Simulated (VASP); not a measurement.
VASP runs on NbN (space group Fm-3m) share one base input (PBE GGA, plane waves, VASP's PBE PAW potentials (set 64)) and change the settings named in each case.

**INCAR**
```
ALGO=Normal
EDIFF=1E-6
ENCUT=400
GGA=PE
ISIF=2
ISMEAR=-1
LASPH=.True.
LCHARG=.False.
LMAXMIX=4
LREAL=.False.
LWAVE=.False.
NELM=100
PREC=Accurate
SIGMA=0.1
SYSTEM=NbN
```

### KPOINTS
```
Automatic mesh
0
Gamma
17 17 17
0 0 0
```

### POSCAR
```
NbN
1
    0.0000000000     2.2113190000     2.2113190000
    2.2113190000     0.0000000000     2.2113190000
    2.2113190000     2.2113190000     0.0000000000
Nb N
1 1
Direct
  0.5000000000   0.5000000000   0.5000000000
  0.0000000000   0.0000000000   0.0000000000
```

POTCAR, in this order: Nb_sv N (PBE.64 set). Program: vasp_std.

```tsv
change	E(σ→0) (eV/atom)	pressure (GPa)	−TS (eV)
base run	-10.2689	-4.22	-0.0313
GGA removed, POTCAR Nb_sv N (LDA.64 set)	-11.4005	-17.89	-0.0313
GGA_COMPAT = .FALSE., LNONCOLLINEAR = .TRUE., LSORBIT = .TRUE., MAGMOM = 0.0 0.0 0.0 0.0 0.0 0.0, program vasp_ncl	-10.3104	-4.24	-0.0312
KPOINTS 1×1×1 Γ-centred mesh	-1.4273	104.58	-0.7222
LDAU = .TRUE., LDAUJ = 0 0, LDAUL = 2 -1, LDAUTYPE = 2, LDAUU = 6.0 0	-7.6891	9.40	-0.0282
```
 Energies of different potentials or functionals have different zeros. At this cut-off the stress carries a Pulay error, which pulls relaxed volumes low.

The structure comes from a computed database's NbN entry; how it stands against other phases isn't given here. The cell was not relaxed at this level, and it may have been scaled.
